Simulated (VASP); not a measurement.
Level of theory: r2SCAN meta-GGA, VASP's PBE PAW potentials (set 64) (plane waves; VASP).

VASP input:

### KPOINTS
```
Automatic mesh
0
Gamma
10 10 10
0 0 0
```

**INCAR**
```
! general
SYSTEM  = Yb
PREC    = Accurate
ENCUT   = 400   ! plane-wave cut-off (eV)
LREAL   = F   ! projection in real space or not
LASPH   = T

! electronic loop
EDIFF   = 1E-6   ! SCF stop (eV)
NELM    = 100
ALGO    = Normal
LMAXMIX = 6   ! l cut-off of mixed one-centre charges
LMIXTAU = T

! smearing
ISMEAR  = 1
SIGMA   = 0.1   ! width (eV)

! functional
METAGGA = R2SCAN

! ions
IBRION  = 2   ! conjugate gradients
NSW     = 60   ! most ionic steps
ISIF    = 3   ! ions, shape and volume
EDIFFG  = -0.01

! output
LWAVE   = F
LCHARG  = F
```

POSCAR:
```
Yb
1
    3.2884324002    -0.0000000000     0.0000000000
    0.0000000000     3.2884324002     0.0000000000
   -0.0000000000    -0.0000000000     3.2884324002
Yb
1
Direct
  0.0000000000   0.0000000000   0.0000000000
```

POTCAR, in this order: Yb_2 (PBE.64 set). Program: vasp_std.

Output of the run:

**OSZICAR**
```
       N       E                     dE             d eps       ncg     rms          rms(c)
DAV:   1    -0.299869581271E+02   -0.29987E+02   -0.40760E+03   984   0.762E+02
DAV:   2    -0.330731815835E+02   -0.30862E+01   -0.29966E+01  1048   0.442E+01
DAV:   3    -0.330970796029E+02   -0.23898E-01   -0.23847E-01  1296   0.428E+00
DAV:   4    -0.330971579459E+02   -0.78343E-04   -0.78342E-04  1224   0.185E-01
DAV:   5    -0.330971581422E+02   -0.19630E-06   -0.19622E-06  1248   0.688E-03    0.112E+01
DAV:   6    -0.329325555115E+02    0.16460E+00   -0.34140E-01   896   0.560E+00    0.611E+00
DAV:   7    -0.331223145694E+02   -0.18976E+00   -0.10150E-01   952   0.282E+00    0.228E-01
DAV:   8    -0.328150420504E+02    0.30727E+00   -0.23968E-01   896   0.400E+00    0.217E-01
DAV:   9    -0.330858372286E+02   -0.27080E+00   -0.30937E-01   920   0.307E+00    0.381E-01
DAV:  10    -0.330802965342E+02    0.55407E-02   -0.68953E-03   944   0.547E-01    0.165E-01
DAV:  11    -0.330804106097E+02   -0.11408E-03   -0.19950E-04   904   0.133E-01    0.172E-01
DAV:  12    -0.330802686338E+02    0.14198E-03   -0.32693E-04   920   0.142E-01    0.146E-01
DAV:  13    -0.330802677150E+02    0.91880E-06   -0.16957E-04   896   0.113E-01    0.153E-01
DAV:  14    -0.330801946820E+02    0.73033E-04   -0.35458E-05  1080   0.497E-02    0.112E-01
DAV:  15    -0.330801239364E+02    0.70746E-04   -0.15488E-05  1024   0.285E-02    0.841E-02
DAV:  16    -0.330801090262E+02    0.14910E-04   -0.10786E-05   968   0.286E-02    0.492E-02
DAV:  17    -0.330800406178E+02    0.68408E-04   -0.38960E-05   920   0.364E-02    0.113E-02
DAV:  18    -0.330800401924E+02    0.42542E-06   -0.14915E-06  1016   0.119E-02
   1 F= -.33080040E+02 E0= -.33079620E+02  d E =-.330800E+02
       N       E                     dE             d eps       ncg     rms          rms(c)
DAV:   1    -0.330948311489E+02   -0.14791E-01   -0.24059E-01   896   0.428E+00    0.493E-01
DAV:   2    -0.330862741367E+02    0.85570E-02   -0.80566E-03   920   0.883E-01    0.285E-01
DAV:   3    -0.330824631956E+02    0.38109E-02   -0.11547E-02   920   0.874E-01    0.110E-01
DAV:   4    -0.330826100203E+02   -0.14682E-03   -0.12265E-04   984   0.125E-01    0.977E-02
DAV:   5    -0.330825306508E+02    0.79370E-04   -0.27001E-04   944   0.168E-01    0.116E-02
DAV:   6    -0.330826791846E+02   -0.14853E-03   -0.14493E-04   896   0.144E-01    0.477E-03
DAV:   7    -0.330826823348E+02   -0.31502E-05   -0.20467E-06  1072   0.152E-02    0.478E-03
DAV:   8    -0.330826833185E+02   -0.98373E-06   -0.71439E-07   864   0.894E-03
   2 F= -.33082683E+02 E0= -.33082412E+02  d E =-.264313E-02
       N       E                     dE             d eps       ncg     rms          rms(c)
DAV:   1    -0.330974670010E+02   -0.14785E-01   -0.26533E-01   896   0.449E+00    0.521E-01
DAV:   2    -0.330879918133E+02    0.94752E-02   -0.88944E-03   928   0.925E-01    0.304E-01
DAV:   3    -0.330836648182E+02    0.43270E-02   -0.12944E-02   936   0.923E-01    0.143E-01
DAV:   4    -0.330837325706E+02   -0.67752E-04   -0.12180E-04  1008   0.128E-01    0.139E-01
DAV:   5    -0.330835587184E+02    0.17385E-03   -0.35447E-04   944   0.204E-01    0.283E-02
DAV:   6    -0.330838893578E+02   -0.33064E-03   -0.32653E-04   896   0.197E-01    0.119E-02
DAV:   7    -0.330839027854E+02   -0.13428E-04   -0.92149E-06   968   0.332E-02    0.143E-02
DAV:   8    -0.330839047656E+02   -0.19802E-05   -0.21800E-06   984   0.156E-02    0.805E-03
DAV:   9    -0.330839070630E+02   -0.22974E-05   -0.17083E-06   936   0.139E-02    0.289E-03
DAV:  10    -0.330839073479E+02   -0.28487E-06   -0.21824E-07   456   0.674E-03
   3 F= -.33083907E+02 E0= -.33083713E+02  d E =-.386716E-02
       N       E                     dE             d eps       ncg     rms          rms(c)
DAV:   1    -0.330845590319E+02   -0.65197E-03   -0.12035E-02   896   0.953E-01    0.112E-01
DAV:   2    -0.330841266663E+02    0.43237E-03   -0.40356E-04   928   0.197E-01    0.656E-02
DAV:   3    -0.330839261509E+02    0.20052E-03   -0.59409E-04   912   0.198E-01    0.315E-02
DAV:   4    -0.330839280869E+02   -0.19360E-05   -0.59099E-06  1040   0.283E-02    0.313E-02
DAV:   5    -0.330839205506E+02    0.75363E-05   -0.59779E-06   928   0.272E-02    0.197E-02
DAV:   6    -0.330839313603E+02   -0.10810E-04   -0.16044E-05   896   0.348E-02    0.520E-03
DAV:   7    -0.330839328054E+02   -0.14452E-05   -0.20495E-06   896   0.175E-02    0.700E-03
DAV:   8    -0.330839335852E+02   -0.77980E-06   -0.33313E-07   448   0.632E-03
   4 F= -.33083934E+02 E0= -.33083754E+02  d E =-.389339E-02
```

**OUTCAR**
```
------------------------ aborting loop because EDIFF is reached ----------------------------------------
  FORCE on cell =-STRESS in cart. coord.  units (eV):
  Direction    XX          YY          ZZ          XY          YZ          ZX
  --------------------------------------------------------------------------------------
  Total        0.0019686      0.0019686      0.0019686      0.0000000      0.0000000     -0.0000000
  in kB        0.0844593      0.0844593      0.0844593      0.0000000      0.0000000     -0.0000000
  external PRESSURE =       0.0844593 kB  Pullay stress =       0.0000000 kB
  volume of cell :       37.34
      direct lattice vectors                 reciprocal lattice vectors
     3.342495386  0.000000000 -0.000000000     0.299177675  0.000000000 -0.000000000
    -0.000000000  3.342495386 -0.000000000     0.000000000  0.299177675  0.000000000
     0.000000000 -0.000000000  3.342495386     0.000000000  0.000000000  0.299177675
 POSITION                                       TOTAL-FORCE (eV/Angst)
 -----------------------------------------------------------------------------------
      0.00000      0.00000      0.00000        -0.000000      0.000000      0.000000
 -----------------------------------------------------------------------------------
    total drift:                               -0.000000      0.000000      0.000000
  FREE ENERGIE OF THE ION-ELECTRON SYSTEM (eV)
  ---------------------------------------------------
  free  energy   TOTEN  =       -33.0839335852 eV

  energy  without entropy=      -33.0833950016  energy(sigma->0) =      -33.08375406

 reached required accuracy - stopping structural energy minimisation
```
(Selected blocks of OUTCAR.)

**CONTCAR**
```
Yb
   1.00000000000000
     3.3424953862157558    0.0000000000000000   -0.0000000000000000
    -0.0000000000000000    3.3424953862157558   -0.0000000000000000
     0.0000000000000000   -0.0000000000000000    3.3424953862157558
  Yb
     1
Direct
     0.0000000000000000    0.0000000000000000    0.0000000000000000
```

File OUTCAR:
```
 val. band max:        1.2400534508   @ k =   0.4000   0.4000   0.3000

 cond. band min:       1.3274639694   @ k =   0.5000   0.5000   0.3000


 Fermi energy:         1.2698243184

 k-point     1 :       0.0000    0.0000    0.0000
  band No.  band energies     occupation
      1     -22.7896      2.00000
      2     -22.7896      2.00000
      3     -22.7896      2.00000
      4      -3.5448      2.00000
      5       2.5451     -0.00000
      6       2.5451     -0.00000
      7       8.9566      0.00000
      8       8.9566      0.00000

 k-point     2 :       0.1000    0.0000    0.0000
  band No.  band energies     occupation
      1     -22.8394      2.00000
      2     -22.7854      2.00000
      3     -22.7854      2.00000
      4      -3.3483      2.00000
      5       2.6183     -0.00000
      6       2.6465     -0.00000
      7       8.4314      0.00000
      8       8.4314      0.00000

 k-point     3 :       0.2000    0.0000    0.0000
  band No.  band energies     occupation
      1     -22.9672      2.00000
      2     -22.7742      2.00000
      3     -22.7742      2.00000
      4      -2.7903      2.00000
      5       2.7991     -0.00000
      6       2.8210     -0.00000
      7       7.5031      0.00000
      8       7.5031      0.00000

 k-point     4 :       0.3000    0.0000    0.0000
  band No.  band energies     occupation
      1     -23.1209      2.00000
      2     -22.7603      2.00000
      3     -22.7603      2.00000
      4      -1.9519      2.00000
      5       2.5809     -0.00000
      6       3.0980     -0.00000
      7       6.6968      0.00000
      8       6.6968      0.00000

 k-point     5 :       0.4000    0.0000    0.0000
  band No.  band energies     occupation
      1     -23.2420      2.00000
      2     -22.7491      2.00000
      3     -22.7491      2.00000
      4      -0.9585      2.00000
      5       1.8097     -0.00000
      6       3.3498      0.00000
      7       6.1739      0.00000
...
```

The 4f electrons are frozen in the core of the potential, which treats Yb as divalent with a full, non-magnetic 4f shell, so the 4f levels are missing from the bands. The result is a metal: the fifth band is partly filled, and the "val. band max" and "cond. band min" lines only give the mesh levels next to the Fermi energy, not a gap. Energy and stress use the plane-wave basis of the starting cell.

The structure was generated: Yb was put into the simple-cubic type (Pm-3m), which need not be its known phase. This run relaxes it. Symmetry was kept, so distortions that lower it aren't found. The start is the result of an earlier pass.
